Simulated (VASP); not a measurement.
These are LDA (Ceperley-Alder, Perdew-Zunger), VASP's LDA PAW potentials (set 64) (plane waves; VASP 6.6.1) values and carry that method's errors.

A VASP calculation is set up with these files.

### KPOINTS
```
Regular mesh
0
Gamma
  6 6 6
```

### POSCAR
```
PbI2
7.8183210
  0.2958819419   0.1708274705   0.9398254433
 -0.2958819419   0.1708274705   0.9398254433
  0.0000000000  -0.3416550689   0.9398254433
Pb I
1 2
Cart
  0.0000000000   0.0000000000   0.0000000000
  0.0000000000  -0.0000000961   2.1184050821
  0.0000000000  -0.0000000318   0.7010712479
```

**INCAR**
```
ALGO = Normal
EDIFF = 1E-6
ENCUT = 300
ISIF = 2
ISMEAR = -1
LASPH = .TRUE.
LCHARG = .FALSE.
LMAXMIX = 4
LREAL = .FALSE.
LWAVE = .FALSE.
NELM = 100
PREC = Accurate
SIGMA = 0.05
SYSTEM = PbI2
```

POTCAR, in this order: Pb_d I (LDA.64 set). Program: vasp_std.

At this cut-off the stress carries a Pulay error, which pulls relaxed volumes low. Unless said otherwise, spin-orbit coupling is left out, though it shifts the bands of the heavy elements here.

### Question
Estimate the energy per atom (σ→0), pressure, largest force, band gap (on the k-mesh).

### Answer

- energy per atom (σ→0) = -3.315 eV/atom
- band gap (on the k-mesh) = 2.19 eV
- pressure = -2.09 GPa
- largest force = 0.237 eV/Å

OSZICAR:
```
...
DAV:   7    -0.994747915109E+01    0.15740E-01   -0.16196E-01  1348   0.204E+00    0.947E-01
DAV:   8    -0.994602781986E+01    0.14513E-02   -0.22174E-02  1308   0.131E+00    0.200E-01
DAV:   9    -0.994584592451E+01    0.18190E-03   -0.31516E-03  1286   0.424E-01    0.710E-02
DAV:  10    -0.994584629705E+01   -0.37254E-06   -0.28088E-04  1264   0.129E-01    0.262E-02
DAV:  11    -0.994585316329E+01   -0.68662E-05   -0.40841E-05  1290   0.360E-02    0.116E-02
DAV:  12    -0.994585151728E+01    0.16460E-05   -0.10451E-05  1262   0.211E-02    0.521E-03
DAV:  13    -0.994585167976E+01   -0.16248E-06   -0.75577E-07   664   0.484E-03
   1 F= -.99458517E+01 E0= -.99458517E+01  d E =-.774509E-10
```

The structure comes from a computed database's PbI2 entry (R-3m); how it stands against other phases isn't given here. The cell was not relaxed at this level. The run is one of a series of settings (GGA removed, POTCAR Pb_d I (LDA.64 set) against the base run), some of them coarse on purpose.
